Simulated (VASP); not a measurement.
# B6P7 in VASP: further runs

Runs on B6P7. Level: PBE. Tasks: single point.

All numbers are computed with VASP 6.6.1; they aren't measurements. Logs are shortened: lines on timing, memory, paths and dates and some standing lists are left out, and cuts for length are marked.

### Step 1. The cell of the first run

The cell holds a disordered packing, 26 atoms: a = 7.029 Å, b = 7.281 Å, c = 7.183 Å, α = 88.49°, β = 89.27°, γ = 82.55°.

### Step 2. Single point, PBE (a frame of molecular dynamics)

Input file INCAR:

```
SYSTEM = B6P7
  PREC = Accurate
  ENCUT = 520
  EDIFF = 1E-7
  ISMEAR = -1
  SIGMA = 0.2482
  LREAL = Auto
  LASPH = .TRUE.
  NELM = 60
  ALGO = Normal
  ISIF = 2
  LWAVE = .FALSE.
  LCHARG = .FALSE.
  GGA = PE
  ISYM = 0
  NBANDS = 72
```

Input file KPOINTS:

```
Automatic mesh
0
Gamma
  1 1 1
  0.25 0.25 0.25
```

Input file POSCAR:

```
B6P7
1.0
    7.0133910000      0.4643600000      0.0424130000
    0.4643600000      7.2659330000      0.0942560000
    0.0424130000      0.0942560000      7.1824730000
P B
14 12
Direct
    1.0489950053      0.3114524200      0.1560565164
    0.8685538344      0.5962570458      0.1750508804
    0.5840192179      0.2647288471      0.6638385847
    0.2108162291      0.1803208878      0.9321092228
    0.8123482912      0.4405618454      0.7436990400
    0.3865647501      0.8985572454      0.5929601431
   -0.0040298157      0.9947655174      0.2502618942
    0.1219853033      0.7900953339      0.5511919100
   -0.1044415756     -0.0313157633      0.7653170961
    0.2438982897      0.4445818991      0.9611175747
    0.0760702526      0.4381825451      0.4877779977
    1.0275989080      0.6552434564      0.9263719920
    0.4988516284      0.5126817576      0.2964793427
    0.7149562838     -0.0629551106      0.4376221750
    0.6345816197      0.8481071549      0.9409365412
    0.6344707018      0.7090752064      0.2645586835
    0.6410490262      0.6441878099      0.8528158228
    0.5100642490      0.0744019920      0.8074570988
    0.5138587042      0.8889031660      0.1871575785
    0.2895001223      1.0115482786      0.3535446547
    1.1509052520      0.7412406122      0.1736018055
    0.5029478947      0.2723392164      0.4337189803
    0.5470916587      0.1064972095      0.2849890561
    0.5251607129      0.0746041001      0.0308731372
    0.3262553683      0.4387657159      0.5023527732
    0.4491931678      0.4497333320      0.8278242473
```

Potentials or basis: VASP PAW PBE potentials, release 64 (P, B).

Launch:

```console
$ cat potpaw_PBE.64/P/POTCAR potpaw_PBE.64/B/POTCAR > POTCAR
$ mpirun -np 1 vasp_std > vasp.out
```

OUTCAR:

```text
SYSTEM = B6P7
   PREC = Accurate
   ENCUT = 520
   EDIFF = 1E-7
   ISMEAR = -1
   LREAL = Auto
   LASPH = .TRUE.
   NELM = 60
   ISIF = 2
   GGA = PE
   ISYM = 0

 ion  position               nearest neighbor table
   1  0.049  0.311  0.156-   4 2.13  10 2.24   2 2.29   7 2.46  11 2.60  12 2.95
   2  0.869  0.596  0.175-  16 1.86  12 2.16   1 2.29  21 2.37  11 2.83  13 2.86
   3  0.584  0.265  0.664-  22 1.75  18 1.83  26 1.96   5 2.27  25 2.37   9 2.95
   4  0.211  0.180  0.932-  10 1.98   1 2.13  18 2.32  24 2.36
   5  0.812  0.441  0.744-  17 1.96   3 2.27  11 2.59  12 2.69
   6  0.387  0.899  0.593-  20 1.98   8 2.14  18 2.28  14 2.60
   7  0.996  0.995  0.250-  21 2.10  20 2.22  14 2.45   1 2.46   8 2.69
   8  0.122  0.790  0.551-   6 2.14   9 2.47  20 2.52  11 2.68   7 2.69  12 2.94
   9  0.896  0.969  0.765-  15 2.45   8 2.47  12 2.60  14 2.72   3 2.95
  10  0.244  0.445  0.961-  26 1.73   4 1.98  12 2.03   1 2.24
  11  0.076  0.438  0.488-  25 1.76   5 2.59   1 2.60   8 2.68   2 2.83
  12  0.028  0.655  0.926-  10 2.03  21 2.13   2 2.16   9 2.60   5 2.69   8 2.94   1 2.95
  13  0.499  0.513  0.296-  16 1.83  22 1.98  25 2.01   2 2.86
  14  0.715  0.937  0.438-  23 1.92  16 2.23  19 2.36   7 2.45   6 2.60   9 2.72
  15  0.635  0.848  0.941-  17 1.62  24 1.86  19 1.96  18 1.99   9 2.45
  16  0.634  0.709  0.265-  19 1.56  13 1.83   2 1.86  14 2.23
  17  0.641  0.644  0.853-  15 1.62   5 1.96  26 2.09
  18  0.510  0.074  0.807-  24 1.61   3 1.83  15 1.99   6 2.28   4 2.32
  19  0.514  0.889  0.187-  16 1.56  24 1.74  23 1.79  15 1.96  20 2.09  14 2.36
  20  0.290  0.012  0.354-   6 1.98  23 2.07  19 2.09   7 2.22   8 2.52
  21  0.151  0.741  0.174-   7 2.10  12 2.13   2 2.37
  22  0.503  0.272  0.434-  23 1.63  25 1.70   3 1.75  13 1.98
  23  0.547  0.106  0.285-  22 1.63  19 1.79  24 1.86  14 1.92  20 2.07
  24  0.525  0.075  0.031-  18 1.61  19 1.74  15 1.86  23 1.86   4 2.36
  25  0.326  0.439  0.502-  22 1.70  11 1.76  13 2.01   3 2.37
  26  0.449  0.450  0.828-  10 1.73   3 1.96  17 2.09

IMPORTANT INFORMATION: All symmetrisations will be switched off!
NOSYMM: (Re-)initialisation of all symmetry stuff for point group C_1.

----------------------------------------------------------------------------------------

                                     Primitive cell

  volume of cell :     364.3900

  direct lattice vectors                    reciprocal lattice vectors
     7.013391000  0.464360000  0.042413000     0.143194064 -0.009142006 -0.000725600
     0.464360000  7.265933000  0.094256000    -0.009142006  0.138235665 -0.001760090
     0.042413000  0.094256000  7.182473000    -0.000725600 -0.001760090  0.139255194

  length of vectors
     7.028874902  7.281366408  7.183216651     0.143487430  0.138548812  0.139268207

  position of ions in fractional coordinates (direct lattice)
     0.048995005  0.311452420  0.156056516
     0.868553834  0.596257046  0.175050880
     0.584019218  0.264728847  0.663838585
     0.210816229  0.180320888  0.932109223
     0.812348291  0.440561845  0.743699040
     0.386564750  0.898557245  0.592960143
[... 18 lines left out ...]
     0.326255368  0.438765716  0.502352773
     0.449193168  0.449733332  0.827824247

  ion indices of the primitive-cell ions
   primitive index   ion index
                 1           1
                 2           2
                 3           3
                 4           4
                 5           5
                 6           6
[... 18 lines left out ...]
                25          25
                26          26

----------------------------------------------------------------------------------------

 KPOINTS: Automatic mesh

Automatic generation of k-mesh.
 Grid dimensions read from file:
 generate k-points for:    1    1    1

 Generating k-lattice:

  Cartesian coordinates                     Fractional coordinates (reciprocal lattice)
     0.143194064 -0.009142006 -0.000725600     1.000000000  0.000000000 -0.000000000
    -0.009142006  0.138235665 -0.001760090     0.000000000  1.000000000  0.000000000
    -0.000725600 -0.001760090  0.139255194    -0.000000000  0.000000000  1.000000000

  Length of vectors
     0.143487430  0.138548812  0.139268207

  Shift w.r.t. Gamma in fractional coordinates (k-lattice)
     0.250000000  0.250000000  0.250000000

 Subroutine IBZKPT returns following result:
 ===========================================

 Found      1 irreducible k-points:

 Following reciprocal coordinates:
            Coordinates               Weight
  0.250000  0.250000  0.250000      2.000000
   k-points           NKPTS =      1   k-points in BZ     NKDIM =      1   number of bands    NBANDS=     72
   number of dos      NEDOS =    301   number of ions     NIONS =     26
   total plane-waves  NPLWV = 157464
   dimension x,y,z NGX =    54 NGY =   54 NGZ =   54
   dimension x,y,z NGXF=   108 NGYF=  108 NGZF=  108
   ions per type =              14  12
   NGX,Y,Z   is equivalent  to a cutoff of  12.77, 12.33, 12.50 a.u.
   NGXF,Y,Z  is equivalent  to a cutoff of  25.54, 24.66, 25.00 a.u.
 SYSTEM =  B6P7
   PREC   = accura    normal or accurate (medium, high low for compatibility)
   ISTART =      0    job   : 0-new  1-cont  2-samecut
   ICHARG =      2    charge: 1-file 2-atom 10-const
   ISPIN  =      1    spin polarized calculation?
   LNONCOLLINEAR =      F non collinear calculations
   LSORBIT =      F    spin-orbit coupling
   LASPH  =      T    aspherical Exc in radial PAW
   ENCUT  =  520.0 eV  38.22 Ry    6.18 a.u.  13.07 13.54 13.36*2*pi/ulx,y,z
   NELM   =     60;   NELMIN=  2; NELMDL= -5     # of ELM steps
   EDIFF  = 0.1E-06   stopping-criterion for ELM
   LREAL  =      T    real-space projection
   EDIFFG = 0.1E-05   stopping-criterion for IOM
   NSW    =      0    number of steps for IOM
   IBRION =     -1    ionic relax: 0-MD 1-quasi-New 2-CG
   NFREE  =      0    steps in history (QN), initial steepest desc. (CG)
   ISIF   =      2    stress and relaxation
   ISYM   =      0    0-nonsym 1-usesym 2-fastsym
   POTIM  = 0.5000    time-step for ionic-motion
   TEBEG  =    0.0;   TEEND  =   0.0 temperature during run
   PSTRESS=    0.0 pullay stress
   NELECT =     106.0000    total number of electrons
   NUPDOWN=      -1.0000    fix difference up-down
   EMIN   =  10.00;   EMAX   =-10.00  energy-range for DOS
   EFERMI =   0.00;   METHOD = LEGACY
   ISMEAR =    -1;   SIGMA  =   0.25  broadening in eV -4-tet -1-fermi 0-gaus
   EFERMI_NEDOS =   21; number of points for ismear=-14 and -15
   IALGO  =     38    algorithm
   IMIX   =      4    mixing-type and parameters
     AMIX     =   0.40;   BMIX     =  1.00
     AMIX_MAG =   1.60;   BMIX_MAG =  1.00
  volume/ion in A,a.u.               =      14.01        94.58
  Fermi-wavevector in a.u.,A,eV,Ry     =   1.084729  2.049841 16.009122  1.176637
  Thomas-Fermi vector in A             =   2.220826
   LORBIT       =      0    0 simple, 1 ext, 2 COOP (PROOUT), +10 PAW based schemes
   GGA     = PE    functional components
[... 5 lines left out ...]
 non-spin polarized calculation
  energy-cutoff  :      520.00
  volume of cell :      364.39
 maximum number of plane-waves:      9824
 NGX is ok and might be reduce to    54
   NGX = 27   NGY = 27   NGZ = 27

 number of electron     106.0000003 magnetization

 Free energy of the ion-electron system (eV)
  ---------------------------------------------------
  ext. energy  EPLUGINS =         0.00000000
  ---------------------------------------------------
  free energy    TOTEN  =      -134.47611941 eV

  energy without entropy =     -132.57601333  energy(sigma->0) =     -133.52606637

 E-fermi :   5.9646     XC(G=0): -10.2060

 val. band max:        5.8567651213   @ k =   0.2500   0.2500   0.2500
 cond. band min:       6.0140258770   @ k =   0.2500   0.2500   0.2500
 fundamental gap:      0.1572607557
 Fermi energy:         5.9645709475

 k-point     1 :       0.2500    0.2500    0.2500
  band No.  band energies     occupation
      1     -10.2412      2.00000
      2      -8.6419      2.00000
      3      -8.2108      2.00000
      4      -7.5840      2.00000
      5      -7.3041      2.00000
      6      -6.8659      2.00000
[... 57 lines left out ...]
     64       8.0228      0.00050
     65       8.2915      0.00017
 [bands above 65 left out]

------------------------ aborting loop because EDIFF is reached ----------------------------------------

  FORCE on cell =-STRESS in cart. coord.  units (eV):
  Direction    XX          YY          ZZ          XY          YZ          ZX
  --------------------------------------------------------------------------------------
  -------------------------------------------------------------------------------------
  Total       -0.7153613     17.4838110      5.3298728     -7.1381571    -11.1278612     -6.6301710
  in kB       -3.1453545     76.8741362     23.4347858    -31.3855863    -48.9278176    -29.1520349
  external PRESSURE =      32.3878558 kB  Pullay stress =       0.0000000 kB

 VOLUME and BASIS-vectors are now :
 -----------------------------------------------------------------------------
  energy-cutoff  :      520.00
  volume of cell :      364.39
      direct lattice vectors                 reciprocal lattice vectors
     7.013391000  0.464360000  0.042413000     0.143194064 -0.009142006 -0.000725600
     0.464360000  7.265933000  0.094256000    -0.009142006  0.138235665 -0.001760090
     0.042413000  0.094256000  7.182473000    -0.000725600 -0.001760090  0.139255194

 POSITION                                       TOTAL-FORCE (eV/Angst)
 -----------------------------------------------------------------------------------
      0.49487      2.30045      1.15231        -1.465804     -0.873106      2.567394
      6.37581      4.75218      1.35034         1.947753     -0.509821      0.068556
      4.24704      2.25727      4.81773         0.795038      1.694617      2.412361
      1.60180      1.49595      6.72079         0.240707     -4.610563     -1.256069
      5.93344      3.64841      5.41758        -0.319937      0.970021      0.508359
      3.15353      6.76425      4.36001         1.202863      0.698771      0.201517
[... 18 lines left out ...]
      2.51321      3.38689      3.66333         2.370486      0.619228      0.222568
      3.39432      3.55435      6.00727         4.106108      2.875764     -2.657388
 -----------------------------------------------------------------------------------
    total drift:                               -0.005062      0.005629     -0.004105

  FREE ENERGIE OF THE ION-ELECTRON SYSTEM (eV)
  ---------------------------------------------------
  free  energy   TOTEN  =      -134.4761194139 eV

  energy  without entropy=     -132.5760133278  energy(sigma->0) =     -133.52606637
```

It took 88 s on 1 thread of Intel Xeon Platinum 8259CL at 2.50GHz (Skylake/Cascade Lake), shared host; peak memory 0.4 GiB.

Results:

| Quantity | Value |
| --- | --- |
| Free energy | -134.4761 eV |
| Pressure | 3.2 GPa |
| Largest force | 5.674 eV/Å |
| Band gap on the k mesh | 0.16 eV |

Forces in eV/Å, atoms in the order of the input:
```
P   -1.466 -0.873  2.567
P    1.948 -0.510  0.069
P    0.795  1.695  2.412
P    0.241 -4.611 -1.256
P   -0.320  0.970  0.508
P    1.203  0.699  0.202
P    2.227 -0.586  0.757
P   -1.154 -0.433  0.533
P   -0.375 -0.615 -0.165
P    0.805  1.538  1.647
P   -2.572  0.269 -0.461
P   -0.096  2.643 -0.664
P   -2.162 -0.927  1.125
P   -0.185 -1.510 -0.603
B   -1.224  2.159 -0.092
B    1.495 -0.407  1.865
B   -1.176 -2.209 -1.106
B   -0.344 -2.247 -0.122
B   -1.193  2.780 -1.075
B    0.521 -0.791 -0.310
B   -1.431  0.690 -0.323
B   -0.559  1.103 -2.661
B   -1.298 -0.685 -1.867
B   -0.156 -1.637  1.455
B    2.370  0.619  0.223
B    4.106  2.876 -2.657
```

Stress tensor (GPa, compression positive):
```
-0.31 -3.14 -2.92
-3.14  7.69 -4.89
-2.92 -4.89  2.34
```

Caveat: the k points lie up to 0.90 Å⁻¹ apart, far too coarse for converged energies, pressures or gaps; the cell differs from its parent crystal (a frame of molecular dynamics).

### Step 3. Single point, PBE (a frame of molecular dynamics)

Input file INCAR:

```
SYSTEM = B6P7
  ALGO = Normal
  EDIFF = 1E-7
  ENCUT = 520
  GGA = PE
  ISIF = 2
  ISMEAR = -1
  ISYM = 0
  LASPH = .True.
  LCHARG = .False.
  LREAL = Auto
  LWAVE = .False.
  NBANDS = 72
  NELM = 80
  PREC = Accurate
  SIGMA = 0.2482
```

KPOINTS is that of step 2.

Input file POSCAR:

```
B6P7
1.0
    7.0133910000      0.4643600000      0.0424130000
    0.4643600000      7.2659330000      0.0942560000
    0.0424130000      0.0942560000      7.1824730000
P B
14 12
Direct
    0.9427572946      0.2170035092      0.2244765768
    0.8778392972      0.5249467586      0.1628391531
    0.6697274460      0.2685734956      0.6741039175
    0.2114638559      0.0084511530      0.8595222859
    0.8041748431      0.5333734147      0.8543633770
    0.3883959965      0.8844822347      0.6169769386
    0.1975054495      0.9255869787      0.2680189783
   -0.0285721631      0.7607024593      0.4512993032
   -0.2104435540     -0.0160256804      0.7170587427
    0.3379169224      0.3791651346      1.0316736785
    0.1048352201      0.2898789750      0.5535192114
    1.1542627430      0.7662030083      0.9708117279
    0.4698295818      0.4380447836      0.3341419827
    0.6597624115     -0.1537114699      0.4712163520
    0.6019514715      0.9600725214      0.8856645666
    0.5875910362      0.6727803961      0.2566196785
    0.5695127543      0.6825732327      0.8355614609
    0.4687203965      0.1633338079      0.8039964745
    0.6056249473      0.9295373895      0.1635928395
    0.2727569148      1.1229021109      0.4585925070
    1.0663461718      0.6558758511      0.1727264169
    0.6620482308      0.0962087432      0.3617382616
    0.4572649581      0.0669758557      0.3017034864
    0.3983095077      0.0410207100      0.0287012636
    0.2994251479      0.5067301746      0.5498582622
    0.3440082322      0.6575522181      0.6712991942
```

Potentials or basis: VASP PAW PBE potentials, release 64 (P, B).

Launch:

```console
$ cat potpaw_PBE.64/P/POTCAR potpaw_PBE.64/B/POTCAR > POTCAR
$ mpirun -np 1 vasp_std > vasp.out
```

Wall time 79 s (1 thread of Intel Xeon Platinum 8259CL at 2.50GHz (Skylake/Cascade Lake), shared host); peak memory 0.4 GiB.

Results (log left out):

```
Free energy            : -132.8414 eV
Pressure               : 2.7 GPa
Largest force          : 5.228 eV/Å
Band gap on the k mesh : 0.04 eV
```

Forces in eV/Å, atoms in the order of the input:
```
P   -0.615 -0.627  1.397
P   -3.622 -1.218 -0.358
P   -0.406  0.903 -0.107
P   -1.058  2.782 -0.767
P   -0.068 -0.537 -0.674
P   -1.506  3.395  0.457
P   -1.092  0.078  1.365
P    2.530 -0.560 -1.307
P    1.737  0.315  0.232
P    0.436 -0.482  0.761
P   -1.020  2.856  0.813
P   -0.322 -3.388 -0.724
P   -0.036  1.940 -1.433
P    1.270 -0.590 -0.802
B   -1.340 -2.724  2.963
B    1.352  0.279  0.235
B   -1.440  1.165 -0.619
B    0.712  0.754  0.886
B   -0.948 -0.964 -1.547
B    2.605 -3.972 -1.437
B    1.133  1.197  1.893
B    2.759  0.202 -0.927
B   -3.071  1.246 -1.629
B    2.500  2.189  0.478
B   -1.945 -3.890 -2.900
B    1.455 -0.348  3.750
```

Stress tensor (GPa, compression positive):
```
 5.17  1.14 -1.92
 1.14  3.27 -3.37
-1.92 -3.37 -0.30
```

Levels at points of the mesh, in eV from the valence-band top:
```tsv
k point	band 50	band 51	band 52	band 53	band 54	band 55	band 56	band 57
(0.25, 0.25, 0.25)	-0.75	-0.44	-0.21	0.00	0.04	0.17	0.40	0.57
```

Caveat: the k points lie up to 0.90 Å⁻¹ apart, far too coarse for converged energies, pressures or gaps; the cell differs from its parent crystal (a frame of molecular dynamics).
